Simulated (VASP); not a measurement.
# NaTaO2 (R3m) in VASP: density of states with PBE

Aim: the density of states of NaTaO2 with PBE.

Everything below comes from runs of VASP 6.6.1. Logs are shortened: lines on timing, memory, paths and dates and some standing lists are left out, and cuts for length are marked.

## Step 1: The structure

It takes space group R3m (No. 160, trigonal). The conventional cell has a = 2.960 Å, b = 2.960 Å, c = 17.835 Å, α = 90.00°, β = 90.00°, γ = 120.00°. Na (site symmetry 3m) has 6 O at 2.33 to 2.41 Å as nearest neighbours. Ta (site symmetry 3m) is surrounded by 6 O at 2.17 Å. Around O (site symmetry 3m) lie 3 Ta at 2.17 Å and 3 Na at 2.33 Å. O (site symmetry 3m) is surrounded by 3 Ta at 2.17 Å and 3 Na at 2.41 Å.

The cell was built by a generator and needn't be a form met in nature.

## Step 2: Density of states, PBE

The input, POSCAR:

```
NaTaO2                                  
1.0
    1.4801868464      0.8545862724      5.9451216451
   -1.4801868464      0.8545862724      5.9451216451
    0.0000000000     -1.7091725448      5.9451216451
  Na              Ta              O             
     1     1     2
Direct
     0.1691418671904756    0.1691418671904756    0.1691418671904756
     0.9993938120505987    0.9993938120505987    0.9993938120505987
     0.5915321648776057    0.5915321648776057    0.5915321648776057
     0.7406616758813271    0.7406616758813271    0.7406616758813271
```

The input, INCAR.step1:

```
  PREC = Accurate
  ENCUT = 520
  EDIFF = 1E-6
  ISMEAR = 0
  SIGMA = 0.03
  LREAL = F
  LASPH = T
  NELM = 80
  ALGO = Normal
  ISIF = 2
  LWAVE = F
  LCHARG = T
  LMAXMIX = 4
  GGA = PE
  KPAR = 4
```

The input, KPOINTS.step1:

```
regular mesh
0
Gamma
  10 10 10
```

The input, INCAR.step2:

```
  PREC = Accurate
  ENCUT = 520
  EDIFF = 1E-6
  ISMEAR = -5
  SIGMA = 0.03
  LREAL = F
  LASPH = T
  NELM = 80
  ALGO = Normal
  ISIF = 2
  LWAVE = F
  LCHARG = F
  LMAXMIX = 4
  GGA = PE
  LORBIT = 11
  KPAR = 4
  NEDOS = 1001
  ICHARG = 11
```

The input, KPOINTS.step2:

```
regular mesh
0
Gamma
  15 15 15
```

Potentials or basis: VASP PAW PBE potentials, release 64 (Na_pv, Ta_pv, O).

The run is started by

```
$ cat potpaw_PBE.64/Na_pv/POTCAR potpaw_PBE.64/Ta_pv/POTCAR potpaw_PBE.64/O/POTCAR > POTCAR
$ cp INCAR.step1 INCAR
$ cp KPOINTS.step1 KPOINTS
$ mpirun -np 4 vasp_std > vasp.out
$ cp INCAR.step2 INCAR
$ cp KPOINTS.step2 KPOINTS
$ mpirun -np 4 vasp_std > vasp.out
```

OUTCAR:

```text
PREC = Accurate
   ENCUT = 520
   EDIFF = 1E-6
   ISMEAR = -5
   LREAL = F
   LASPH = T
   NELM = 80
   ISIF = 2
   GGA = PE
   LORBIT = 11
   ICHARG = 11

 ion  position               nearest neighbor table
   1  0.169  0.169  0.169-   3 2.33   3 2.33   3 2.33   2 3.03
   2  0.999  0.999  0.999-   3 2.17   3 2.17   3 2.17   4 2.17   4 2.17   4 2.17   1 3.03
   3  0.592  0.592  0.592-   2 2.17   2 2.17   2 2.17   1 2.33   1 2.33   1 2.33
   4  0.741  0.741  0.741-   2 2.17   2 2.17   2 2.17

  LATTYP: Found a trigonal (rhomboedric) cell.
 ALAT       =     6.1859309867
 COS(alpha) =     0.8854874899

  Lattice vectors:

 A1 = (   1.4801868464,   0.8545862724,   5.9451216451)
 A2 = (  -1.4801868464,   0.8545862724,   5.9451216451)
 A3 = (   0.0000000000,  -1.7091725448,   5.9451216451)

Analysis of symmetry for initial positions (statically):
=====================================================================
 Subroutine PRICEL returns:
 Original cell was already a primitive cell.

 Routine SETGRP: Setting up the symmetry group for a
 trigonal (rhombohedral) supercell.

 Subroutine GETGRP returns: Found  6 space group operations
 (whereof  6 operations were pure point group operations)
 out of a pool of 12 trial point group operations.

The static configuration has the point symmetry C_3v.

Analysis of symmetry for dynamics (positions and initial velocities):
=====================================================================
 Subroutine PRICEL returns:
 Original cell was already a primitive cell.

 Routine SETGRP: Setting up the symmetry group for a
 trigonal (rhombohedral) supercell.

 Subroutine GETGRP returns: Found  6 space group operations
 (whereof  6 operations were pure point group operations)
 out of a pool of 12 trial point group operations.

The dynamic configuration has the point symmetry C_3v.

 Subroutine INISYM returns: Found  6 space group operations
 (whereof  6 operations are pure point group operations),
 and found     1 'primitive' translations

----------------------------------------------------------------------------------------

                                     Primitive cell

  volume of cell :      45.1216

  direct lattice vectors                    reciprocal lattice vectors
     1.480186846  0.854586272  5.945121645     0.337795192  0.195026145  0.056068379
    -1.480186846  0.854586272  5.945121645    -0.337795192  0.195026145  0.056068379
     0.000000000 -1.709172545  5.945121645     0.000000000 -0.390052291  0.056068379

  length of vectors
     6.185930987  6.185930987  6.185930986     0.394061483  0.394061483  0.394061483

  position of ions in fractional coordinates (direct lattice)
     0.169141867  0.169141867  0.169141867
     0.999393812  0.999393812  0.999393812
     0.591532165  0.591532165  0.591532165
     0.740661676  0.740661676  0.740661676

  ion indices of the primitive-cell ions
   primitive index   ion index
                 1           1
                 2           2
                 3           3
                 4           4

----------------------------------------------------------------------------------------

 KPOINTS: regular mesh

Automatic generation of k-mesh.
 Grid dimensions read from file:
 generate k-points for:   15   15   15

 Generating k-lattice:

  Cartesian coordinates                     Fractional coordinates (reciprocal lattice)
     0.022519679  0.013001743  0.003737892     0.066666667  0.000000000  0.000000000
    -0.022519679  0.013001743  0.003737892     0.000000000  0.066666667  0.000000000
     0.000000000 -0.026003486  0.003737892     0.000000000  0.000000000  0.066666667

  Length of vectors
     0.026270766  0.026270766  0.026270766

  Shift w.r.t. Gamma in fractional coordinates (k-lattice)
     0.000000000  0.000000000  0.000000000

 TETIRR: Found   1695 inequivalent tetrahedra from    20250

 Subroutine IBZKPT returns following result:
 ===========================================

 Found    344 irreducible k-points:

 Following reciprocal coordinates:
            Coordinates               Weight
  0.000000  0.000000  0.000000      1.000000
  0.066667  0.000000  0.000000      6.000000
  0.133333  0.000000  0.000000      6.000000
  0.200000 -0.000000  0.000000      6.000000
  0.266667  0.000000  0.000000      6.000000
  0.333333  0.000000  0.000000      6.000000
[... 16 lines left out ...]
  0.133333  0.133333  0.000000      6.000000
  0.200000  0.133333  0.000000     12.000000
 [... further k-points ...]
   k-points           NKPTS =    344   k-points in BZ     NKDIM =    344   number of bands    NBANDS=     19
   number of dos      NEDOS =   1001   number of ions     NIONS =      4
   total plane-waves  NPLWV = 110592
   dimension x,y,z NGX =    48 NGY =   48 NGZ =   48
   dimension x,y,z NGXF=    96 NGYF=   96 NGZF=   96
   ions per type =               1   1   2
   NGX,Y,Z   is equivalent  to a cutoff of  12.90, 12.90, 12.90 a.u.
   NGXF,Y,Z  is equivalent  to a cutoff of  25.80, 25.80, 25.80 a.u.
 SYSTEM =  unknown system
   PREC   = accura    normal or accurate (medium, high low for compatibility)
   ISTART =      0    job   : 0-new  1-cont  2-samecut
   ICHARG =     11    charge: 1-file 2-atom 10-const
   ISPIN  =      1    spin polarized calculation?
   LNONCOLLINEAR =      F non collinear calculations
   LSORBIT =      F    spin-orbit coupling
   LASPH  =      T    aspherical Exc in radial PAW
   ENCUT  =  520.0 eV  38.22 Ry    6.18 a.u.  11.50 11.50 11.50*2*pi/ulx,y,z
   NELM   =     80;   NELMIN=  2; NELMDL=  0     # of ELM steps
   EDIFF  = 0.1E-05   stopping-criterion for ELM
   LREAL  =      F    real-space projection
[... 7 lines left out ...]
   TEBEG  =    0.0;   TEEND  =   0.0 temperature during run
   PSTRESS=    0.0 pullay stress
   NELECT =      30.0000    total number of electrons
   NUPDOWN=      -1.0000    fix difference up-down
   EMIN   =  10.00;   EMAX   =-10.00  energy-range for DOS
   EFERMI =   0.00;   METHOD = LEGACY
   ISMEAR =    -5;   SIGMA  =   0.03  broadening in eV -4-tet -1-fermi 0-gaus
   EFERMI_NEDOS =   21; number of points for ismear=-14 and -15
   IALGO  =     38    algorithm
   IMIX   =      4    mixing-type and parameters
     AMIX     =   0.40;   BMIX     =  1.00
     AMIX_MAG =   1.60;   BMIX_MAG =  1.00
  volume/ion in A,a.u.               =      11.28        76.12
  Fermi-wavevector in a.u.,A,eV,Ry     =   1.428852  2.700138 27.777881  2.041617
  Thomas-Fermi vector in A             =   2.548869
   LORBIT       =     11    0 simple, 1 ext, 2 COOP (PROOUT), +10 PAW based schemes
   GGA     = PE    functional components
   LHFCALC =     F    Hartree Fock is set to
   AEXX    =    0.0000 exact exchange contribution
   IVDW    =     0    specifies the selected vdW correction
   LEPSILON=     F    determine dielectric tensor
   LRPA    =     F    only Hartree local field effects (RPA)
 non-spin polarized calculation
 Fermi weights with tetrahedron method with Bloechl corrections
  energy-cutoff  :      520.00
  volume of cell :       45.12
 maximum number of plane-waves:      1249
 NGX is ok and might be reduce to    48

 number of electron      30.0000003 magnetization

 Free energy of the ion-electron system (eV)
  ---------------------------------------------------
  ext. energy  EPLUGINS =         0.00000000
  ---------------------------------------------------
  free energy    TOTEN  =       -31.77878992 eV

  energy without entropy =      -31.77878992  energy(sigma->0) =      -31.77878992

 E-fermi :   6.0627     XC(G=0): -11.3885

 val. band max:        6.0339046969   @ k =   0.4667   0.4667   0.4667
 cond. band min:       7.4270669262   @ k =  -0.0667   0.0667   0.0000
 fundamental gap:      1.3931622292
 Fermi energy:         6.0627278293

 k-point     1 :       0.0000    0.0000    0.0000
  band No.  band energies     occupation
      1     -29.5957      2.00000
      2     -28.8798      2.00000
      3     -28.8798      2.00000
      4     -18.7437      2.00000
      5     -18.6218      2.00000
      6     -18.6218      2.00000
[... 11 lines left out ...]
     18       8.0233      0.00000
     19       9.5480      0.00000

 k-point     2 :       0.0667    0.0000    0.0000
  band No.  band energies     occupation
      1     -29.5861      2.00000
      2     -28.9250      2.00000
      3     -28.8891      2.00000
      4     -18.7396      2.00000
      5     -18.6349      2.00000
      6     -18.6242      2.00000
[... 11 lines left out ...]
     18       8.0861      0.00000
     19       9.4323      0.00000

 k-point     3 :       0.1333    0.0000    0.0000
  band No.  band energies     occupation
      1     -29.5589      2.00000
      2     -29.0508      2.00000
      3     -28.9153      2.00000
      4     -18.7283      2.00000
      5     -18.6713      2.00000
      6     -18.6311      2.00000
[... 11 lines left out ...]
     18       8.4534      0.00000
     19       9.1656      0.00000

 k-point     4 :       0.2000   -0.0000    0.0000
  band No.  band energies     occupation
      1     -29.5186      2.00000
      2     -29.2312      2.00000
      3     -28.9537      2.00000
      4     -18.7286      2.00000
      5     -18.7061      2.00000
      6     -18.6412      2.00000
[... 11 lines left out ...]
     18       8.9890      0.00000
     19       9.1702      0.00000

 k-point     5 :       0.2667    0.0000    0.0000
  band No.  band energies     occupation
      1     -29.4718      2.00000
      2     -29.4316      2.00000
      3     -28.9974      2.00000
      4     -18.7850      2.00000
      5     -18.6878      2.00000
      6     -18.6528      2.00000
[... 11 lines left out ...]
     18       9.1739      0.00000
     19       9.8354      0.00000
[... 334 lines left out ...]
      2     -29.1580      2.00000
      3     -28.9447      2.00000
      4     -18.7188      2.00000
      5     -18.7009      2.00000
      6     -18.6388      2.00000
[... 11 lines left out ...]
     18       8.8373      0.00000
     19       9.1066      0.00000

 k-point    22 :      -0.0667    0.0667    0.0000
  band No.  band energies     occupation
      1     -29.5678      2.00000
      2     -29.0090      2.00000
      3     -28.9084      2.00000
      4     -18.7315      2.00000
      5     -18.6594      2.00000
      6     -18.6293      2.00000
[... 11 lines left out ...]
     18       8.3305      0.00000
     19       9.2242      0.00000

 k-point    23 :       0.1333    0.1333    0.0000
  band No.  band energies     occupation
      1     -29.5589      2.00000
      2     -29.0508      2.00000
      3     -28.9153      2.00000
      4     -18.7293      2.00000
      5     -18.6714      2.00000
      6     -18.6311      2.00000
[... 11 lines left out ...]
     18       8.4527      0.00000
     19       9.1661      0.00000

 k-point    24 :       0.2000    0.1333    0.0000
  band No.  band energies     occupation
      1     -29.5339      2.00000
      2     -29.1580      2.00000
      3     -28.9447      2.00000
      4     -18.7201      2.00000
      5     -18.7013      2.00000
      6     -18.6388      2.00000
[... 11 lines left out ...]
     18       8.8076      0.00000
     19       9.1646      0.00000

 [... further k-points ...]

------------------------ aborting loop because EDIFF is reached ----------------------------------------

  FORCE on cell =-STRESS in cart. coord.  units (eV):
  Direction    XX          YY          ZZ          XY          YZ          ZX
  --------------------------------------------------------------------------------------
  -------------------------------------------------------------------------------------
  Total        0.0003645      0.0003645     -0.0041225      0.0000000      0.0000000     -0.0000000
  in kB        0.0129442      0.0129442     -0.1463801      0.0000000      0.0000000     -0.0000000
  external PRESSURE =      -0.0401639 kB  Pullay stress =       0.0000000 kB

 VOLUME and BASIS-vectors are now :
 -----------------------------------------------------------------------------
  energy-cutoff  :      520.00
  volume of cell :       45.12
      direct lattice vectors                 reciprocal lattice vectors
     1.480186846  0.854586272  5.945121645     0.337795192  0.195026145  0.056068379
    -1.480186846  0.854586272  5.945121645    -0.337795192  0.195026145  0.056068379
     0.000000000 -1.709172545  5.945121645     0.000000000 -0.390052291  0.056068379

 POSITION                                       TOTAL-FORCE (eV/Angst)
 -----------------------------------------------------------------------------------
      0.00000      0.00000      3.01671         0.000000      0.000000      0.000022
      0.00000      0.00000     17.82455         0.000000      0.000000     -0.000717
      0.00000      0.00000     10.55019         0.000000     -0.000000      0.000111
      0.00000      0.00000     13.20997         0.000000      0.000000      0.000583
 -----------------------------------------------------------------------------------
    total drift:                                0.000000     -0.000000     -0.000097

  FREE ENERGIE OF THE ION-ELECTRON SYSTEM (eV)
  ---------------------------------------------------
  free  energy   TOTEN  =       -31.7787899170 eV

  energy  without entropy=      -31.7787899170  energy(sigma->0) =      -31.77878992

 total charge

# of ion       s       p       d       tot
------------------------------------------
    1        0.065   6.006   0.000   6.070
    2        0.274   6.235   2.349   8.858
    3        1.553   3.489   0.000   5.042
    4        1.553   3.476   0.000   5.029
--------------------------------------------------
tot          3.444  19.206   2.349  24.999
```

Run time: 3.4 min. Hardware: 4 MPI ranks of Intel Xeon Platinum 8488C (Sapphire Rapids), shared host; peak memory 0.54 GiB.

Results:

- Valence electrons inside the program's atomic spheres: Na 6.07; Ta 8.86; O 5.04, 5.03

States per cell in windows of 0.5 eV (zero at the valence-band top; states under -8 eV left out):
```
from (eV)  total  Ta2_d  O3_p  O4_p  Ta2_p  Ta2_s  Na1_s
     -8.0   0.94   0.12  0.22  0.18   0.01   0.06   0.01
     -7.5   1.43   0.20  0.35  0.30   0.02   0.05   0.01
     -7.0   1.39   0.13  0.39  0.30   0.03   0.06   0.01
     -6.5   1.88   0.21  0.47  0.50   0.06   0.04   0.01
     -6.0   1.83   0.24  0.55  0.49   0.02   0.00   0.01
     -5.5   1.30   0.15  0.46  0.32   0.02   0.00   0.00
     -5.0   2.83   0.15  0.79  1.06   0.07   0.00   0.00
     -4.5   0.80   0.01  0.26  0.29   0.02   0.00   0.00
     -4.0   0.00   0.00  0.00  0.00   0.00   0.00   0.00
     -3.5   0.00   0.00  0.00  0.00   0.00   0.00   0.00
     -3.0   0.00   0.00  0.00  0.00   0.00   0.00   0.00
     -2.5   0.00   0.00  0.00  0.00   0.00   0.00   0.00
     -2.0   0.00   0.00  0.00  0.00   0.00   0.00   0.00
     -1.5   1.39   0.76  0.08  0.08   0.05   0.01   0.00
     -1.0   0.57   0.31  0.04  0.04   0.01   0.00   0.00
     -0.5   0.06   0.03  0.01  0.01   0.00   0.00   0.00
      0.0   0.00   0.00  0.00  0.00   0.00   0.00   0.00
      0.5   0.00   0.00  0.00  0.00   0.00   0.00   0.00
      1.0   0.05   0.02  0.00  0.00   0.00   0.00   0.00
      1.5   0.24   0.11  0.01  0.01   0.00   0.01   0.02
      2.0   0.85   0.46  0.06  0.06   0.00   0.01   0.02
      2.5   1.37   0.80  0.09  0.09   0.01   0.01   0.02
      3.0   1.64   0.96  0.09  0.09   0.01   0.02   0.02
      3.5   0.95   0.56  0.06  0.05   0.00   0.01   0.01
      4.0   1.22   0.75  0.08  0.08   0.00   0.01   0.02
      4.5   1.57   1.09  0.12  0.11   0.00   0.00   0.01
      5.0   0.13   0.09  0.01  0.01   0.00   0.00   0.00
      5.5   0.00   0.00  0.00  0.00   0.00   0.00   0.00
      6.0   0.00   0.00  0.00  0.00   0.00   0.00   0.00
      6.5   0.00   0.00  0.00  0.00   0.00   0.00   0.00
```

Spin-orbit coupling is left out, which matters for the levels of Ta.
